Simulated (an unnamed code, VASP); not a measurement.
## Mg3H74C6S6O55F18 in two plane-wave programs

Aim: how closely do two programs agree when they are given the same cell, functional and k mesh? The cell is taken from a series of runs on this material, whose earlier steps may have relaxed, scaled, displaced or heated it; both programs get it as it stands.

Program: the unnamed code. Level of theory: plane waves, with VASP 6.6.1 beside it; PBEsol. Results are calculated unless marked as measured.

### Step 1. Set-up

The cell holds 162 atoms: 55 O, 6 S, 6 C, 18 F, 74 H and 3 Mg. Its edges and angles: a = 12.080 Å, b = 12.080 Å, c = 12.080 Å, α = 90.0°, β = 90.0°, γ = 90.0°.

### Step 2. The unnamed code: single point, PBEsol

The unnamed code runs on its default PAW (the set named soft_2) files.

A single point takes one fixed geometry, so differences don't come from the geometry; what else differs is listed under the comparison.

Input file input.yaml:

```yaml
crystal:
  lattice:
    - [12.0802, 0.0, 0.0]
    - [0.0, 12.0802, 0.0]
    - [0.0, 0.0, 12.0802]
  atoms:
    - { symbol: O, position: [0.13998, 0.42982, 0.66085] }
    - { symbol: S, position: [0.18098, 0.51213, 0.74437] }
    - { symbol: O, position: [0.19911, 0.6182, 0.68668] }
    - { symbol: O, position: [0.28679, 0.4808, 0.79549] }
    - { symbol: C, position: [0.07723, 0.53146, 0.85692] }
    - { symbol: F, position: [0.02333, 0.43262, 0.88448] }
    - { symbol: F, position: [0.11448, 0.56687, 0.96084] }
    - { symbol: F, position: [0.9979, 0.60363, 0.83038] }
    - { symbol: O, position: [0.99471, 0.25424, 0.06611] }
    - { symbol: S, position: [0.06843, 0.16376, 0.03001] }
    - { symbol: O, position: [0.1548, 0.14347, 0.11104] }
    - { symbol: O, position: [0.10972, 0.18332, 0.9201] }
    - { symbol: C, position: [0.97545, 0.03335, 0.02739] }
    - { symbol: F, position: [0.99749, 0.95839, 0.1099] }
    - { symbol: F, position: [0.8648, 0.05644, 0.03286] }
    - { symbol: F, position: [0.98035, 0.97739, 0.93156] }
    - { symbol: O, position: [0.75183, 0.25115, 0.66353] }
    - { symbol: S, position: [0.83058, 0.32515, 0.72938] }
    - { symbol: O, position: [0.93894, 0.33432, 0.67807] }
    - { symbol: O, position: [0.84184, 0.28138, 0.84196] }
    - { symbol: C, position: [0.77028, 0.466, 0.7294] }
    - { symbol: F, position: [0.70482, 0.4824, 0.64178] }
    - { symbol: F, position: [0.69775, 0.4901, 0.81635] }
    - { symbol: F, position: [0.84772, 0.54559, 0.72254] }
    - { symbol: O, position: [0.81056, 0.50002, 0.2044] }
    - { symbol: S, position: [0.81886, 0.57641, 0.11159] }
    - { symbol: O, position: [0.72011, 0.59662, 0.04819] }
    - { symbol: O, position: [0.89292, 0.50619, 0.04867] }
    - { symbol: C, position: [0.8857, 0.71043, 0.15048] }
    - { symbol: F, position: [0.90727, 0.77598, 0.06156] }
[... 126 atom lines left out ...]
    - { symbol: O, position: [0.18716, 0.14374, 0.31595] }
    - { symbol: H, position: [0.21754, 0.07091, 0.34095] }
    - { symbol: H, position: [0.16403, 0.13824, 0.23666] }
    - { symbol: Mg, position: [0.30423, 0.72604, 0.64614] }
    - { symbol: Mg, position: [0.06264, 0.30823, 0.58868] }
    - { symbol: Mg, position: [0.89895, 0.36488, 0.12623] }
kpoints:
  mp_grid: { grid: [1, 1, 1] }
hamiltonian:
  xc: pbesol
scf:
  occupations: { method: gaussian, width: 0.025 }
output:
  forces: true
  stress: true
  populations: intrinsic
  dos:
    method: { smearing: { sigma: 0.1 } }
    de: 0.1
    projected: { site_lists: { C: [C], F: [F], H: [H], Mg: [Mg], O: [O] } }
  eigenvalues: true
  write_density: true
  write_potential: true
  volumetric_format: npy
```

Launch:

```
$ dft run input.yaml --threads 8 --pin off --max-ram 15872MiB --backend cpu --events-out ev --progress --plain --runs-dir out
```

Numbers of over 12 decimals in the logs are rounded to 6 here.

Log:

```text
Engine: dft, aarch64-unknown-linux-gnu
Pseudopotentials: kind: paw
Pseudopotential: O, paw, valence charge 6, recommended cutoff 420 eV (normal), O.paw
Pseudopotential: S, paw, valence charge 6, recommended cutoff 420 eV (normal), S.paw
Pseudopotential: C, paw, valence charge 4, recommended cutoff 420 eV (normal), C.paw
Pseudopotential: F, paw, valence charge 7, recommended cutoff 420 eV (normal), F.paw
Pseudopotential: H, paw, valence charge 1, recommended cutoff 420 eV (normal), H.paw
Pseudopotential: Mg, paw, valence charge 10, recommended cutoff 420 eV (normal), Mg.paw
Functional definition: PBEsol
  exchange = pbesol_x
  correlation = pbesol_c
Crystal: 162 atoms, lattice volume = 1762.878 Å³
Basis set: ecut = 420 eV, 34457 PW (Γ), exchange–correlation on 162×162×162 points (8 copies of the dense FFT grid, shifted against one another)
Bands: 472, of which v1, the nominal top of the filled ones, is band 310 counted from 1 (309 counted from 0)
Symmetry: 1 space group operations
Space group: P1 (ITA 1), of the structure as read, at distance tolerance 1.2e-4 Å
k-points: 1
Non-local potential: O, projectors of the file, l = 0: 2, l = 1: 2, l = 2: 1
Non-local potential: S, projectors of the file, l = 0: 2, l = 1: 2, l = 2: 2
Non-local potential: C, projectors of the file, l = 0: 2, l = 1: 2, l = 2: 1
Non-local potential: F, projectors of the file, l = 0: 2, l = 1: 2, l = 2: 1
Non-local potential: H, projectors of the file, l = 0: 2, l = 1: 1
Non-local potential: Mg, projectors of the file, l = 0: 3, l = 1: 2, l = 2: 1
PAW form: soft (Blöchl's): semilocal exchange-correlation on the pseudo side does not see the compensation charge
PAW frozen core: O, regenerated for the run's functional, and the local potential with it (the file was generated under x = pbe(κ = 0.804, μ = 0.219515), c = pbe(β = 0.066725))
PAW frozen core: S, regenerated for the run's functional, and the local potential with it (the file was generated under x = pbe(κ = 0.804, μ = 0.219515), c = pbe(β = 0.066725))
PAW frozen core: C, regenerated for the run's functional, and the local potential with it (the file was generated under x = pbe(κ = 0.804, μ = 0.219515), c = pbe(β = 0.066725))
PAW frozen core: F, regenerated for the run's functional, and the local potential with it (the file was generated under x = pbe(κ = 0.804, μ = 0.219515), c = pbe(β = 0.066725))
PAW frozen core: Mg, regenerated for the run's functional, and the local potential with it (the file was generated under x = pbe(κ = 0.804, μ = 0.219515), c = pbe(β = 0.066725))
PAW one-centre angular grid: O, 110 points (default); XC on 64 Gauss nodes
PAW one-centre angular grid: S, 110 points (default); XC on 64 Gauss nodes
PAW one-centre angular grid: C, 110 points (default); XC on 64 Gauss nodes
PAW one-centre angular grid: F, 110 points (default); XC on 64 Gauss nodes
PAW one-centre angular grid: H, 110 points (default); XC on 64 Gauss nodes
PAW one-centre angular grid: Mg, 110 points (default); XC on 64 Gauss nodes
Initial density: superposition of atomic densities (neutral atoms: chi_scale 0, normalization atom), corrected by the library's trained network
Initial wavefunctions: pseudopotential atomic-orbital guess
Functional: x = pbesol(κ = 0.804, μ = 0.123457), c = pbesol(β = 0.046)
SCF iter   1: F=—  HF=-58940.091079 eV  |F-HF|=—  |Δ(HF+E_count)|=         —  Δρ=8.31e-3  dr2=1.09e0  ethr=1.77e-3  ⟨swp⟩=7.0  Hψ=2209  notcnv=0  defer=42
preconditioner: auto → Resta (q_TF=auto, 2.292 Å⁻¹)  ε∞=2.5  [insulator: Δε(μ)=4.390 eV  Ē_g=17.608 eV  σ=0.025 eV  W_gap=1.00  n_scr=364 (ndim 8)  ℏωp=21.4 eV  f_vac=0.279  D(μ)=0.00/eV (n_scr^D=0)  ε∞_Penn≈2.5]
SCF iter   2: F=—  HF=-58939.728548 eV  |F-HF|=—  |Δ(HF+E_count)|=   3.63e-1  Δρ=2.62e-3  dr2=1.62e-1  ethr=1.75e-4  ⟨swp⟩=3.0  Hψ=813  notcnv=0  defer=158
SCF iter   3: F=—  HF=-58939.695663 eV  |F-HF|=—  |Δ(HF+E_count)|=   3.29e-2  Δρ=1.38e-3  dr2=4.33e-2  ethr=2.61e-5  ⟨swp⟩=3.0  Hψ=617  notcnv=0  defer=158
SCF iter   4: F=—  HF=-58939.686008 eV  |F-HF|=—  |Δ(HF+E_count)|=   9.66e-3  Δρ=5.87e-4  dr2=7.55e-3  ethr=6.99e-6  ⟨swp⟩=2.0  Hψ=596  notcnv=0  defer=158
SCF iter   5: F=—  HF=-58939.684868 eV  |F-HF|=—  |Δ(HF+E_count)|=   1.14e-3  Δρ=3.04e-4  dr2=1.51e-3  ethr=1.22e-6  ⟨swp⟩=2.0  Hψ=822  notcnv=0  defer=158
SCF iter   6: F=—  HF=-58939.684735 eV  |F-HF|=—  |Δ(HF+E_count)|=   1.33e-4  Δρ=1.02e-4  dr2=1.75e-4  ethr=2.43e-7  ⟨swp⟩=2.0  Hψ=592  notcnv=0  defer=158
SCF iter   7: F=—  HF=-58939.684863 eV  |F-HF|=—  |Δ(HF+E_count)|=   1.28e-4  Δρ=4.42e-5  dr2=3.22e-5  ethr=2.82e-8  ⟨swp⟩=2.0  Hψ=592  notcnv=0  defer=158
SCF iter   8: F=—  HF=-58939.688694 eV  |F-HF|=—  |Δ(HF+E_count)|=   3.83e-3  Δρ=1.49e-5  dr2=3.50e-6  ethr=5.19e-9  ⟨swp⟩=2.0  Hψ=596  notcnv=0  defer=158
[...]
atom 161  Mg     0.61843244    -0.47869623    -2.11542076
  atom 162  Mg    -0.76684033     0.21486831     1.27210445
  max |Σ_I F_I| component: 3.18e-5 eV/Å
--- Stress (GPa, compression-positive) ---
       -0.965778       0.111065      -0.013757
        0.111066      -1.846938      -0.425642
       -0.013757      -0.425642      -0.455750
  P = ⅓ Tr σ = -1.0895 GPa (-10.895 kbar)
--- Band table (eV) ---
  k-point 0: bands = [... 306 lower, -0.6625, -0.6185, -0.4641, -0.2507, 3.9235, 4.0056, 4.1400, 4.2309, ... 158 higher]
--- intrinsic populations: 162 sites ---
  site symbol       q [e]
     0      O      6.9077
     1      S      3.8071
     2      O      6.9609
     3      O      6.8411
     4      C      3.4230
     5      F      7.2622
     6      F      7.2538
     7      F      7.2132
     8      O      6.9616
     9      S      3.7677
    10      O      6.8332
    11      O      6.8494
    12      C      3.4226
    13      F      7.2494
    14      F      7.2435
    15      F      7.2395
    16      O      6.8687
    17      S      3.8070
    18      O      6.9548
    19      O      6.8511
    20      C      3.4246
    21      F      7.2393
    22      F      7.2709
    23      F      7.2320
[...]
154      H      0.6246
   155      H      0.6293
   156      O      6.8032
   157      H      0.6218
   158      H      0.6402
   159     Mg      8.3870
   160     Mg      8.3897
   161     Mg      8.3827
  spilling = 0.000000 (of n_electrons = 620.000000)
```

It took 20 s on 8 threads of Arm Neoverse V2, shared host; peak memory 2.6 GiB.

### Step 3. VASP: single point, PBEsol

The same cell, functional, mesh and smearing now go to VASP, with its own data sets.

Lines of VASP's logs that name or quote its potential files are left out.

Input file INCAR:

```
SYSTEM = Mg3H74C6S6O55F18
PREC = Accurate
ENCUT = 600
EDIFF = 1E-06
NELM = 120
ISMEAR = 0
SIGMA = 0.025
LREAL = Auto
ALGO = Normal
GGA = PS
NBANDS = 411
LORBIT = 11
LWAVE = .FALSE.
LCHARG = .FALSE.
ISIF = 2
LASPH = .TRUE.
GGA_COMPAT = .FALSE.
EFERMI = MIDGAP
```

Input file POSCAR:

```
Mg3H74C6S6O55F18
1.0
   12.0802000000      0.0000000000      0.0000000000
    0.0000000000     12.0802000000      0.0000000000
    0.0000000000      0.0000000000     12.0802000000
O S C F H Mg
55 6 6 18 74 3
Direct
    0.1399800000      0.4298200000      0.6608500000
    0.1991100000      0.6182000000      0.6866800000
    0.2867900000      0.4808000000      0.7954900000
    0.9947100000      0.2542400000      0.0661100000
    0.1548000000      0.1434700000      0.1110400000
    0.1097200000      0.1833200000      0.9201000000
    0.7518300000      0.2511500000      0.6635300000
    0.9389400000      0.3343200000      0.6780700000
    0.8418400000      0.2813800000      0.8419600000
    0.8105600000      0.5000200000      0.2044000000
    0.7201100000      0.5966200000      0.0481900000
    0.8929200000      0.5061900000      0.0486700000
    0.5349400000      0.9553500000      0.7131200000
    0.5242800000      0.8451200000      0.8738100000
    0.4361800000      0.0301400000      0.8664500000
    0.2000100000      0.7533500000      0.5243800000
    0.1331000000      0.6057900000      0.4035400000
    0.1352000000      0.7949400000      0.3369700000
    0.2391600000      0.3484900000      0.1567700000
    0.4291300000      0.8233400000      0.5932900000
    0.3086600000      0.0708100000      0.6981000000
    0.1920200000      0.2904500000      0.4788800000
    0.5109600000      0.1945400000      0.2230400000
    0.6006700000      0.7727300000      0.0501200000
    0.5283700000      0.3166900000      0.0020400000
    0.3912900000      0.6024900000      0.5577200000
    0.1422300000      0.7961500000      0.9189800000
    0.2270600000      0.8178500000      0.1467700000
    0.0060800000      0.4388600000      0.4856600000
    0.8383600000      0.2679500000      0.2427400000
[... 126 atom lines left out ...]
    0.6718400000      0.7407400000      0.4576500000
    0.2175400000      0.0709100000      0.3409500000
    0.1640300000      0.1382400000      0.2366600000
    0.3042300000      0.7260400000      0.6461400000
    0.0626400000      0.3082300000      0.5886800000
    0.8989500000      0.3648800000      0.1262300000
```

Input file KPOINTS:

```
Automatic mesh
0
Gamma
1 1 1
0 0 0
```

PAW data sets: O, S, C, F, H and Mg (PBE family, release 64).

Launch:

```
$ export OMP_NUM_THREADS=3
$ mpirun -np 1 vasp_gam
```

Log:

```text
[banner, memory and clock lines left out]
running    1 mpi-ranks, on    1 nodes
[...]
Offloading initialized ...    1 GPUs detected
[...]
|                                                                             |
|               ----> ADVICE to this user running VASP <----                  |
|                                                                             |
|     You enforced a specific xc type in the INCAR file but a different       |
|     [... a line on the potential file left out ...]
|     I HOPE YOU KNOW WHAT YOU ARE DOING!                                     |
|                                                                             |

 LDA part: xc-table for (Slater+PW92), standard interpolation
 POSCAR, INCAR and KPOINTS ok, starting setup
[...]
entering main loop
       N       E                     dE             d eps       ncg     rms          rms(c)
DAV:   1     0.581813473870E+04    0.58181E+04   -0.37174E+05   838   0.156E+03
DAV:   2    -0.362849880351E+03   -0.61810E+04   -0.59374E+04  1017   0.369E+02
DAV:   3    -0.919616801392E+03   -0.55677E+03   -0.55251E+03  1004   0.115E+02
DAV:   4    -0.930119590388E+03   -0.10503E+02   -0.10455E+02  1004   0.171E+01
[...]
DAV:  18    -0.845567648616E+03    0.53915E-05   -0.17341E-05  1012   0.141E-02    0.516E-03
DAV:  19    -0.845567647246E+03    0.13708E-05   -0.63598E-06   916   0.904E-03    0.358E-03
DAV:  20    -0.845567647276E+03   -0.30625E-07   -0.35059E-06   884   0.461E-03
   1 F= -.84556765E+03 E0= -.84556765E+03  d E =0.000000E+00
```

Hardware: 1 × NVIDIA H100 80GB HBM3 (shared with other runs) with 1 MPI rank × 3 threads of AMD EPYC 7R13 (Zen 3), shared host.

From OUTCAR (step 3):

```text
  FREE ENERGIE OF THE ION-ELECTRON SYSTEM (eV)
  ---------------------------------------------------
  free  energy   TOTEN  =      -845.5676472762 eV

  energy  without entropy=     -845.5676472762  energy(sigma->0) =     -845.56764728
```

The run ends at a pressure of -1.16 GPa, with forces up to 4.9 eV/Å.

### Step 4. Comparison

Known differences besides the potentials themselves: the data sets hold 620 valence electrons in the unnamed code (on its default PAW (the set named soft_2) files) and 596 in VASP; the cutoff is 420 eV in the unnamed code and 600 eV in VASP (PREC = Accurate, projectors in real space); the unnamed code makes its cores anew for this functional, VASP keeps those of its PBE data sets. Total energies have different zeros and are not compared.

Compared:

```csv
quantity,unnamed code,VASP,difference
pressure (GPa),-1.09,-1.16,+0.07
gap on the k mesh (eV),4.174,4.105,+0.069
```

Forces on 10 of the 162 atoms, those with the largest forces and the largest differences (eV/Å; atoms numbered as in POSCAR):

```csv
atom,"unnamed code x, y, z","VASP x, y, z"
O1,"0.998, 2.323, 3.100","1.017, 2.365, 3.151"
O10,"-1.747, 1.666, 3.272","-1.725, 1.773, 3.129"
O12,"2.758, 2.016, -3.607","2.614, 2.142, -3.484"
S56,"1.324, -0.845, -3.645","1.447, -0.804, -3.749"
S58,"-0.853, -4.289, 0.149","-0.604, -4.346, 0.162"
C62,"-2.913, -0.140, 4.028","-2.554, -0.245, 3.777"
C64,"-1.958, 2.785, 0.143","-1.787, 2.358, 0.275"
C66,"3.075, 1.462, 2.535","2.787, 1.306, 2.405"
F70,"1.298, -0.328, -0.528","0.962, -0.019, -0.644"
F74,"0.034, -0.857, -0.326","-0.242, -0.789, -0.699"
```

The forces differ by 108 meV/Å r.m.s., which is 12.3 % of the r.m.s. force of 0.876 eV/Å (both taken over all components). A gap on the mesh is an upper bound, since the band edges may lie between its points.

### Step 5. Results

```
r.m.s. force difference (single point, PBEsol)         : 12 % of the r.m.s. force
difference in gap on the k mesh (single point, PBEsol) : 0.069 eV
```

In words: The r.m.s. force difference is 12 % of the r.m.s. force (single point, PBEsol), beyond the 3 % picked in this series as the mark of a large difference. The data sets hold unlike numbers of valence electrons (620 in the unnamed code and 596 in VASP), so part of the differences may come from the potentials. What causes the difference of the single point, PBEsol pair stays open here. How closely two codes agree says nothing of how well the functional describes the real material.

[Lines on the potential files, build, host, timing and source positions are cut from VASP's logs without a mark.]

[Logs are printed without paths, hosts, clocks, repeated set-up lines and the standing remarks that a program may print on its own settings, such as how far it seeks lower states.]

[Hosts, paths, dates, database ids (printed as entryN), source tags and the programs' standing remarks are cut or masked in the printed files.]

[VASP runs that did not converge can be left out without a line of their own.]
